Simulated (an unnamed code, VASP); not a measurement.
# Si26C27 (V_Si): VASP beside the unnamed code

Aim: how closely do two programs agree when they are given the same cell, functional and k mesh? Of the first pair: The structure shown is the start of the unnamed-code relaxation below; VASP solves that cell, so the two are compared at the walk's first step.

Calculated with the unnamed code; plane waves, with VASP 6.6.1 beside it; r2SCAN.

### Step 1. Starting point

The cell holds 53 atoms: 26 Si and 27 C. Cell: a = 9.519 Å, b = 9.519 Å, c = 9.519 Å, α = 60.0°, β = 60.0°, γ = 60.0°. It derives from SiC (SiC (F-43m)). Nearest the centre at fractional (0.333, 0.667, 0.667): C41 at 1.90 Å, C44 at 1.92 Å, C35 at 1.97 Å, C43 at 1.98 Å, Si7 at 3.13 Å, Si25 at 3.15 Å, Si11 at 3.15 Å, Si16 at 3.16 Å.

### Step 2. The unnamed code: relaxation, r2SCAN

The unnamed code runs on its PAW soft_1 files.

The two programs are compared at the cell with which this relaxation starts, whose forces are those of its first step.

input.yaml reads:

```yaml
crystal:
  lattice:
    - [0.0, 6.73093539, 6.73093539]
    - [6.73093539, 0.0, 6.73093539]
    - [6.73093539, 6.73093539, 0.0]
  atoms:
    - { symbol: Si, position: [0.0, 0.0, 0.0] }
    - { symbol: C, position: [0.08333333, 0.08333333, 0.08333333] }
    - { symbol: Si, position: [0.0, 0.0, 0.33333333] }
    - { symbol: C, position: [0.08333333, 0.08333333, 0.41666667] }
    - { symbol: Si, position: [0.0, 0.0, 0.66666667] }
    - { symbol: C, position: [0.08333333, 0.08333333, 0.75] }
    - { symbol: Si, position: [0.0, 0.33333333, 0.0] }
    - { symbol: C, position: [0.08333333, 0.41666667, 0.08333333] }
    - { symbol: Si, position: [0.0, 0.33333333, 0.33333333] }
    - { symbol: C, position: [0.08333333, 0.41666667, 0.41666667] }
    - { symbol: Si, position: [0.0, 0.33333333, 0.66666667] }
    - { symbol: C, position: [0.08333333, 0.41666667, 0.75] }
    - { symbol: Si, position: [0.0, 0.66666667, 0.0] }
    - { symbol: C, position: [0.08333333, 0.75, 0.08333333] }
    - { symbol: Si, position: [0.0, 0.66666667, 0.33333333] }
    - { symbol: C, position: [0.08333333, 0.75, 0.41666667] }
    - { symbol: Si, position: [0.0, 0.66666667, 0.66666667] }
    - { symbol: C, position: [0.08333333, 0.75, 0.75] }
    - { symbol: Si, position: [0.33333333, 0.0, 0.0] }
    - { symbol: C, position: [0.41666667, 0.08333333, 0.08333333] }
    - { symbol: Si, position: [0.33333333, 0.0, 0.33333333] }
    - { symbol: C, position: [0.41666667, 0.08333333, 0.41666667] }
    - { symbol: Si, position: [0.33333333, 0.0, 0.66666667] }
    - { symbol: C, position: [0.41666667, 0.08333333, 0.75] }
    - { symbol: Si, position: [0.33333333, 0.33333333, 0.0] }
    - { symbol: C, position: [0.41666667, 0.41666667, 0.08333333] }
    - { symbol: Si, position: [0.33333333, 0.33333333, 0.33333333] }
    - { symbol: C, position: [0.41666667, 0.41666667, 0.41666667] }
    - { symbol: Si, position: [0.33333333, 0.33333333, 0.66666667] }
    - { symbol: C, position: [0.41666667, 0.41666667, 0.75] }
    - { symbol: Si, position: [0.33333333, 0.66666667, 0.0] }
    - { symbol: C, position: [0.41666667, 0.75, 0.08333333] }
    - { symbol: Si, position: [0.33333333, 0.66666667, 0.33333333] }
    - { symbol: C, position: [0.41666667, 0.75, 0.41666667] }
    - { symbol: C, position: [0.41666667, 0.75, 0.75] }
    - { symbol: Si, position: [0.66666667, 0.0, 0.0] }
    - { symbol: C, position: [0.75, 0.08333333, 0.08333333] }
    - { symbol: Si, position: [0.66666667, 0.0, 0.33333333] }
    - { symbol: C, position: [0.75, 0.08333333, 0.41666667] }
    - { symbol: Si, position: [0.66666667, 0.0, 0.66666667] }
    - { symbol: C, position: [0.75, 0.08333333, 0.75] }
    - { symbol: Si, position: [0.66666667, 0.33333333, 0.0] }
    - { symbol: C, position: [0.75, 0.41666667, 0.08333333] }
    - { symbol: Si, position: [0.66666667, 0.33333333, 0.33333333] }
    - { symbol: C, position: [0.75, 0.41666667, 0.41666667] }
    - { symbol: Si, position: [0.66666667, 0.33333333, 0.66666667] }
    - { symbol: C, position: [0.75, 0.41666667, 0.75] }
    - { symbol: Si, position: [0.66666667, 0.66666667, 0.0] }
    - { symbol: C, position: [0.75, 0.75, 0.08333333] }
    - { symbol: Si, position: [0.66666667, 0.66666667, 0.33333333] }
    - { symbol: C, position: [0.75, 0.75, 0.41666667] }
    - { symbol: Si, position: [0.66666667, 0.66666667, 0.66666667] }
    - { symbol: C, position: [0.75, 0.75, 0.75] }
  host:
    repeats: [3, 3, 3]
    atoms:
      - { symbol: Si, position: [0.0, 0.0, 0.0] }
      - { symbol: C, position: [0.25, 0.25, 0.25] }
basis:
  ecutwfc: 500
  xc_grid: 2
hamiltonian:
  xc: r2scan
  pseudopotentials: { kind: paw, paw: { folder: soft_1 } }
kpoints:
  mp_grid: { grid: [2, 2, 2], shift: [0.5, 0.5, 0.5] }
magnetization:
  spin_polarized: true
  initial_magnetization: 2
  spin_locking: { lock_magnetization: hard }
scf:
  occupations: { method: fixed }
  max_iter: 60
output:
  forces: true
  charged_corrections:
    epsilon: 7.06
    static_epsilon: 10.43
    defect_position: [0.333333, 0.666667, 0.666667]
relax:
  f_tol: 0.02
  max_steps: 80
  random_displacement: { amplitude: 0.05, seed: 9211 }
checkpoint:
  write: "../q0_M2.relax.run"
  compress: false
  write_wavefunctions: true
  write_every: 100000
```

Started as:

```console
$ dft run input.yaml --threads 8 --pin off --max-ram 15073MiB --backend cpu --events-out ev --progress --plain --runs-dir out
```

Numbers of over 12 decimals in the logs are rounded to 6 here.

Output:

```text
Warning: This run holds its total moment fixed (magnetization.spin_locking.lock_magnetization: hard) and mixes its density by anderson or broyden (scf.mixing.algorithm, typed or taken by auto). Slabs with a fixed moment have converged under broyden above another state at the same moment, at the default mixing steps and at smaller ones, and under scf.lower_state_search: standard, light or off a state that such a mixer [...]
Engine: dft, x86_64-unknown-linux-gnu
Pseudopotentials: kind: paw
Pseudopotential: Si, paw, valence charge 4, recommended cutoff 500 eV (meta_gga), soft_1/Si.paw
Pseudopotential: C, paw, valence charge 4, recommended cutoff 500 eV (meta_gga), soft_1/C.paw
Functional definition: r2SCAN
  parameter k0 = 0.174
  parameter k1 = 0.065
  parameter a1 = 4.9479
  exchange = r2scan_x(k0 = k0, k1 = k1, a1 = a1)
  correlation = r2scan_c
Crystal: 53 atoms, lattice volume = 609.897 Å³
Basis set: ecut = 500 eV, 15473 PW (Γ), exchange–correlation on 144×144×144 points (8 copies of the dense FFT grid, shifted against one another)
Bands: 160, of which v1, the nominal top of the filled ones, is band 106 counted from 1 (105 counted from 0)
Symmetry: 1 space group operations
k-points: 4 of 8 (time reversal used)
Non-local potential: Si, projectors of the file, l = 0: 2, l = 1: 2, l = 2: 1
Non-local potential: C, projectors of the file, l = 0: 2, l = 1: 2, l = 2: 1
PAW form: soft (Blöchl's): semilocal exchange-correlation on the pseudo side does not see the compensation charge
PAW frozen core: Si, regenerated for the run's functional (the file was generated under x = pbe(κ = 0.804, μ = 0.219515), c = pbe(β = 0.066725))
PAW frozen core: C, regenerated for the run's functional (the file was generated under x = pbe(κ = 0.804, μ = 0.219515), c = pbe(β = 0.066725))
PAW one-centre angular grid: Si, 302 points (default); XC on 160 Gauss nodes
PAW one-centre angular grid: C, 302 points (default); XC on 219 of its mesh's 2255 points in the sphere
Initial density: superposition of atomic densities (chi_scale 0.1, normalization cell)
Starting moments: Σ|m| = 2 μB on 53 of 53 sites
Initial wavefunctions: pseudopotential atomic-orbital guess
Functional: x = r2scan, c = r2scan; τ floored in thin density (d = 2e-4 eV/Å³)
SCF iter   1: F=—  HF=-23443.190804 eV  |F-HF|=—  |Δ(HF+E_count)|=         —  Δρ=6.33e-2 (↑6.32e-2 ↓6.33e-2)  dr2=1.24e2  dr2_τ=2.94e0  dr2_m=3.66e-1  M=2.000 μB ∫|m|=2.026 μB  β_m=1.20  ethr=3.10e-3  ⟨swp⟩=5.0  Hψ=4454  notcnv=0  defer=404
preconditioner: auto → Resta (q_TF=auto, 2.288 Å⁻¹)  ε∞=4.0  [insulator: Δε(μ)=0.003 eV  Ē_g=12.709 eV  n_scr=136 (ndim 8)  ℏωp=21.9 eV  f_vac=0.000  ε∞_Penn≈4.0]
spin=Collinear: Resta preconditioning applied to the charge; magnetization (m = ρ↑ − ρ↓) channel mixes plain (no charge-response kernel on spin).
SCF iter   2: F=—  HF=-23419.770186 eV  |F-HF|=—  |Δ(HF+E_count)|=    2.34e1  Δρ=3.66e-2 (↑3.64e-2 ↓3.66e-2)  dr2=3.96e1  dr2_τ=1.63e-1  dr2_m=1.40e-2  M=2.000 μB ∫|m|=2.254 μB  β_m=1.20  ethr=3.10e-3  ⟨swp⟩=3.1  Hψ=2232  notcnv=0  defer=413  κ⁻¹=1.0e0(r=1)
SCF iter   3: F=—  HF=-23413.147170 eV  |F-HF|=—  |Δ(HF+E_count)|=    6.62e0  Δρ=1.50e-2 (↑1.50e-2 ↓1.47e-2)  dr2=3.79e0  dr2_τ=2.05e-2  dr2_m=9.81e-3  M=2.000 μB ∫|m|=2.459 μB  β_m=1.20  ethr=3.10e-3  ⟨swp⟩=3.0  Hψ=2000  notcnv=0  defer=414  κ⁻¹=6.5e-2(r=2)
SCF iter   4: F=—  HF=-23413.521011 eV  |F-HF|=—  |Δ(HF+E_count)|=   3.74e-1  Δρ=9.93e-3 (↑9.93e-3 ↓9.81e-3)  dr2=1.42e0  dr2_τ=8.38e-3  dr2_m=2.55e-3  M=2.000 μB ∫|m|=2.423 μB  β_m=1.20  ethr=1.79e-3  ⟨swp⟩=2.5  Hψ=1509  notcnv=0  defer=410  κ⁻¹=8.6e-3(r=3)
SCF iter   5: F=—  HF=-23413.709066 eV  |F-HF|=—  |Δ(HF+E_count)|=   1.88e-1  Δρ=3.86e-3 (↑3.69e-3 ↓3.86e-3)  dr2=2.25e-1  dr2_τ=3.02e-3  dr2_m=8.81e-4  M=2.000 μB ∫|m|=2.363 μB  β_m=1.20  ethr=6.68e-4  ⟨swp⟩=2.2  Hψ=931  notcnv=0  defer=415  κ⁻¹=4.7e-3(r=4)
SCF iter   6: F=—  HF=-23413.762659 eV  |F-HF|=—  |Δ(HF+E_count)|=   5.36e-2  Δρ=1.25e-3 (↑1.25e-3 ↓1.13e-3)  dr2=1.77e-2  dr2_τ=3.51e-4  dr2_m=3.04e-3  M=2.000 μB ∫|m|=2.362 μB  β_m=1.20  ethr=1.06e-4  ⟨swp⟩=3.0  Hψ=1755  notcnv=0  defer=416  κ⁻¹=2.6e-4(r=5)
SCF iter   7: F=—  HF=-23413.787643 eV  |F-HF|=—  |Δ(HF+E_count)|=   2.50e-2  Δρ=2.14e-3 (↑2.14e-3 ↓1.03e-3)  dr2=2.78e-2  dr2_τ=8.31e-4  dr2_m=1.12e-2  M=2.000 μB ∫|m|=2.409 μB  β_m=1.20  ethr=8.35e-6  ⟨swp⟩=3.5  Hψ=1761  notcnv=0  defer=416  κ⁻¹=5.9e-5(r=6)
[...]
k-point 2 ↑: bands = [... 102 lower, 7.1589, 7.2816, 7.5137, 7.8901, 8.1477, 9.2820, 10.3227, 11.4039, ... 50 higher]
  k-point 3 ↓: bands = [... 102 lower, 7.3357, 7.4269, 7.6342, 9.1272, 9.6903, 10.1550, 10.3671, 11.4442, ... 50 higher]
--- Relaxed structure (7 steps of the walk, 7 accepted, 0 SCFs on fresh bases) ---
  F+E_penalty+E_count = -23416.84527126 eV   max|allowed force component| = 2.128e-3 eV/Å
  atoms:
    - { symbol: Si, position: [0.000178961, 0.000195411, -0.00175142] }
    - { symbol: C, position: [0.083442, 0.083702, 0.081687] }
    - { symbol: Si, position: [0.00019921, 0.000193131, 0.331832] }
    - { symbol: C, position: [0.083404, 0.083943, 0.415032] }
    - { symbol: Si, position: [0.000172862, 0.00177353, 0.664264] }
    - { symbol: C, position: [0.083357, 0.083986, 0.748145] }
    - { symbol: Si, position: [0.000181389, 0.333758, -0.00173732] }
    - { symbol: C, position: [0.083387, 0.417132, 0.081829] }
    - { symbol: Si, position: [0.000123371, 0.333782, 0.331739] }
    - { symbol: C, position: [0.083378, 0.417143, 0.414989] }
    - { symbol: Si, position: [9.695132390796779e-5, 0.333811, 0.664799] }
    - { symbol: C, position: [0.083364, 0.417148, 0.748173] }
    - { symbol: Si, position: [-0.000762854, 0.666769, -4.57797793972925e-5] }
    - { symbol: C, position: [0.083458, 0.750256, 0.081783] }
    - { symbol: Si, position: [6.347218311258951e-5, 0.667061, 0.331680] }
    - { symbol: C, position: [0.083452, 0.750254, 0.415071] }
    - { symbol: Si, position: [-0.000780769, 0.666791, 0.664539] }
    - { symbol: C, position: [0.049084, 0.761838, 0.759819] }
    - { symbol: Si, position: [0.333365, -5.527687193118691e-5, -0.0014196] }
    - { symbol: C, position: [0.416845, 0.083387, 0.081791] }
    - { symbol: Si, position: [0.332630, 0.00177612, 0.331806] }
    - { symbol: C, position: [0.416515, 0.083993, 0.414982] }
    - { symbol: Si, position: [0.332564, 0.00169732, 0.664197] }
    - { symbol: C, position: [0.416866, 0.083342, 0.748483] }
    - { symbol: Si, position: [0.332416, 0.333503, 0.000508243] }
    - { symbol: C, position: [0.416547, 0.417167, 0.081817] }
    - { symbol: Si, position: [0.333183, 0.333817, 0.331714] }
    - { symbol: C, position: [0.416554, 0.417149, 0.414981] }
    - { symbol: Si, position: [0.332361, 0.333589, 0.663977] }
    - { symbol: C, position: [0.428257, 0.382453, 0.759869] }
    - { symbol: Si, position: [0.332947, 0.666844, -0.00011037] }
    - { symbol: C, position: [0.416487, 0.750130, 0.081984] }
    - { symbol: Si, position: [0.332922, 0.666784, 0.330833] }
    - { symbol: C, position: [0.428204, 0.761834, 0.380690] }
    - { symbol: C, position: [0.428157, 0.761885, 0.759795] }
    - { symbol: Si, position: [0.666940, -4.6184396151394136e-5, -0.00143928] }
    - { symbol: C, position: [0.750050, 0.083704, 0.081681] }
    - { symbol: Si, position: [0.666616, 0.000199445, 0.331812] }
    - { symbol: C, position: [0.750063, 0.083702, 0.415070] }
    - { symbol: Si, position: [0.666960, -5.217447182054302e-5, 0.664985] }
    - { symbol: C, position: [0.750169, 0.083384, 0.748466] }
    - { symbol: Si, position: [0.666627, 0.333757, -0.00173726] }
    - { symbol: C, position: [0.750053, 0.417103, 0.081685] }
    - { symbol: Si, position: [0.666634, 0.333751, 0.331812] }
    - { symbol: C, position: [0.750212, 0.417129, 0.415002] }
    - { symbol: Si, position: [0.668890, 0.333511, 0.664030] }
    - { symbol: C, position: [0.750195, 0.417163, 0.748175] }
    - { symbol: Si, position: [0.666679, 0.667208, -0.00170376] }
    - { symbol: C, position: [0.750356, 0.750103, 0.081972] }
    - { symbol: Si, position: [0.668341, 0.666761, 0.330851] }
    - { symbol: C, position: [0.750165, 0.750257, 0.415078] }
    - { symbol: Si, position: [0.668255, 0.666851, 0.664579] }
    - { symbol: C, position: [0.750362, 0.750139, 0.748107] }
```

The job ended after 86 s (8 threads of AMD EPYC 9R45 (Zen 5), shared host; peak memory 5.3 GiB).

### Step 3. VASP: single point, r2SCAN, start cell, pair 1

The same cell, functional and mesh now go to VASP, with its own data sets.

Lines of VASP's logs that name or quote its potential files are left out.

INCAR reads:

```
SYSTEM = Si26C27
PREC = Accurate
ENCUT = 580
EDIFF = 1E-06
NELM = 200
ISMEAR = 0
SIGMA = 0.01
LREAL = Auto
ALGO = Normal
METAGGA = R2SCAN
LASPH = .TRUE.
NBANDS = 144
ISPIN = 2
MAGMOM = -0 -0 -0.01 -0 -0 -0 -0 -0 -0 -0 -0.01 -0.01 0.01 -0 0.01 -0 -0 -0 -0 -0 -0 -0 0.01 -0 -0 -0 0 0 0 0 0 0 0 0 0.43 0.01 0 0.01 0 0 -0.34 0.06 0.43 0.43 0 0 0.01 -0 0 0 0.06 0 0.06
LORBIT = 11
LWAVE = .FALSE.
LCHARG = .FALSE.
ISIF = 2
ISYM = 0
NUPDOWN = 2
GGA_COMPAT = .FALSE.
LMIXTAU = .TRUE.
KPAR = 4
```

POSCAR reads:

```
Si26C27
1.0
    0.0000000000      6.7309353901      6.7309353901
    6.7309353901      0.0000000000      6.7309353901
    6.7309353901      6.7309353901      0.0000000000
Si C
26 27
Direct
    0.9988867075      0.9990999022      0.0060616389
    0.9992556012      0.0061227003      0.3318007633
    0.9944445314      0.0012007989      0.6662560610
    0.9983824685      0.3378174605      0.9948018369
    0.0021869917      0.3327952759      0.3275717820
    0.9983027619      0.3361228223      0.6614342201
    0.0037741411      0.6695148949      0.9943546479
    0.0039099320      0.6695024152      0.3278273185
    0.0005286041      0.6702625621      0.6605138428
    0.3376287051      0.0011782909      0.9940724435
    0.3319369999      0.9956171768      0.3332799039
    0.3336003646      0.0058072909      0.6624179615
    0.3369834010      0.3274269284      0.0026159069
    0.3388526806      0.3344617604      0.3291883478
    0.3392114718      0.3290112550      0.6652813079
    0.3274555277      0.6667588886      0.0014986030
    0.3278656490      0.6677696694      0.3328190467
    0.6691399841      0.0012756028      0.9936306030
    0.6667488603      0.9980682477      0.3392447509
    0.6721363730      0.9949847238      0.6663844236
    0.6629192291      0.3377442166      0.9963924033
    0.6667453689      0.3276245978      0.3343129698
    0.6686384194      0.3292971737      0.6636447598
    0.6726297665      0.6629453770      0.9976020421
    0.6668482521      0.6610114705      0.3380932022
    0.6630683169      0.6728162934      0.6661525836
    0.0890779610      0.0838005370      0.0813825967
    0.0798747825      0.0894311065      0.4164771815
    0.0817434678      0.0896918430      0.7469628972
    0.0835980391      0.4221720809      0.0784290696
    0.0845696723      0.4139405355      0.4221607897
    0.0877940384      0.4129140809      0.7464093337
    0.0810261826      0.7530200048      0.0784777998
    0.0776912078      0.7513428977      0.4163361164
    0.0799883625      0.7484774713      0.7485719604
    0.4122260636      0.0831885864      0.0820955733
    0.4206551298      0.0857894879      0.4159418176
    0.4106993070      0.0849462173      0.7541123493
    0.4199105082      0.4131222986      0.0794804093
    0.4197022162      0.4186604590      0.4179823958
    0.4150422398      0.4218772482      0.7451278625
    0.4216402083      0.7521890653      0.0797279975
    0.4179900470      0.7552492641      0.4119185283
    0.4160449979      0.7441799259      0.7529268529
    0.7499547548      0.0778829345      0.0838039540
    0.7442227877      0.0830708464      0.4183640663
    0.7494357333      0.0835137269      0.7449595353
    0.7491362950      0.4219435837      0.0782240461
    0.7491544945      0.4117505725      0.4169302389
    0.7450739324      0.4173585597      0.7488404223
    0.7555383027      0.7456211075      0.0812271205
    0.7454169754      0.7556106552      0.4151113238
    0.7508966744      0.7464660866      0.7469361550
```

KPOINTS reads:

```
Points of the shifted mesh
8
Reciprocal
 0.2500000000  0.2500000000  0.2500000000 1
 0.2500000000  0.2500000000  0.7500000000 1
 0.2500000000  0.7500000000  0.2500000000 1
 0.2500000000  0.7500000000  0.7500000000 1
 0.7500000000  0.2500000000  0.2500000000 1
 0.7500000000  0.2500000000  0.7500000000 1
 0.7500000000  0.7500000000  0.2500000000 1
 0.7500000000  0.7500000000  0.7500000000 1
```

Potentials, in the order of the species: Si and C (PBE family, release 64).

Started as:

```console
$ mpirun -np 8 vasp_std
```

Output:

```text
[banner, memory and clock lines left out]
running    8 mpi-ranks, on    1 nodes
[...]
|                                                                             |
|           W    W    AA    RRRRR   N    N  II  N    N   GGGG   !!!           |
|           W    W   A  A   R    R  NN   N  II  NN   N  G    G  !!!           |
|           W    W  A    A  R    R  N N  N  II  N N  N  G       !!!           |
|           W WW W  AAAAAA  RRRRR   N  N N  II  N  N N  G  GGG   !            |
|           WW  WW  A    A  R   R   N   NN  II  N   NN  G    G                |
|           W    W  A    A  R    R  N    N  II  N    N   GGGG   !!!           |
|                                                                             |
|     For optimal performance we recommend to set                             |
|       NCORE = 2 up to number-of-cores-per-socket                            |
|     NCORE specifies how many cores store one orbital (NPAR=cpu/NCORE).      |
|     This setting can greatly improve the performance of VASP for DFT.       |
[...]
|                                                                             |
|     You enforced a specific xc type in the INCAR file but a different       |
|     [... a line on the potential file left out ...]
|     I HOPE YOU KNOW WHAT YOU ARE DOING!                                     |
|                                                                             |

 LDA part: xc-table for (None), standard interpolation
 POSCAR, INCAR and KPOINTS ok, starting setup
[...]
entering main loop
       N       E                     dE             d eps       ncg     rms          rms(c)
DAV:   1     0.575788688541E+03    0.57579E+03   -0.10422E+05  4608   0.148E+03
DAV:   2    -0.489923464696E+03   -0.10657E+04   -0.10088E+04  5624   0.246E+02
DAV:   3    -0.571084311180E+03   -0.81161E+02   -0.79949E+02  5544   0.627E+01
DAV:   4    -0.573287737805E+03   -0.22034E+01   -0.21918E+01  5640   0.111E+01
[...]
DAV:  16    -0.500304585409E+03   -0.53082E-04   -0.77508E-05  5576   0.268E-02    0.140E-02
DAV:  17    -0.500304619127E+03   -0.33718E-04   -0.24328E-05  5040   0.186E-02    0.131E-02
DAV:  18    -0.500304618583E+03    0.54451E-06   -0.84568E-06  5312   0.939E-03
   1 F= -.50030462E+03 E0= -.50030462E+03  d E =-.696903E-28  mag=     2.0000
```

Parts of OUTCAR (step 3):

```text
  FREE ENERGIE OF THE ION-ELECTRON SYSTEM (eV)
  ---------------------------------------------------
  free  energy   TOTEN  =      -500.3046185828 eV

  energy  without entropy=     -500.3046185828  energy(sigma->0) =     -500.30461858

 magnetization (x)
# of ion       s       p       d       tot
------------------------------------------
    1       -0.000   0.000   0.000  -0.000
    2       -0.000  -0.000   0.000  -0.000
    3       -0.003  -0.008   0.000  -0.011
    4       -0.000  -0.000   0.000  -0.000
    5       -0.000  -0.000   0.000  -0.001
    6       -0.000  -0.000   0.000  -0.001
    7       -0.002  -0.004   0.000  -0.007
    8       -0.001  -0.001   0.000  -0.002
    9       -0.002  -0.004   0.000  -0.006
   10       -0.001  -0.001   0.000  -0.002
   11       -0.004  -0.008   0.000  -0.012
   12       -0.003  -0.006   0.000  -0.009
   13        0.003   0.006   0.000   0.009
[...]
--------------------------------------------------
tot          0.124   0.886   0.000   1.010

[... 2 further parts left out ...]
[key lines of the parts left out:]
E-fermi :   6.7349
```

The run ends at a pressure of -16.34 GPa, with forces up to 3.3 eV/Å.

(Continued in part 2 of 2.)

[Lines on the potential files, build, host, timing and source positions are cut from VASP's logs without a mark.]

[Logs are printed without paths, hosts, clocks, repeated set-up lines and the standing remarks that a program may print on its own settings, such as how far it seeks lower states.]

[Hosts, paths, dates, database ids (printed as entryN), source tags and the programs' standing remarks are cut or masked in the printed files.]

[VASP runs that did not converge can be left out without a line of their own.]
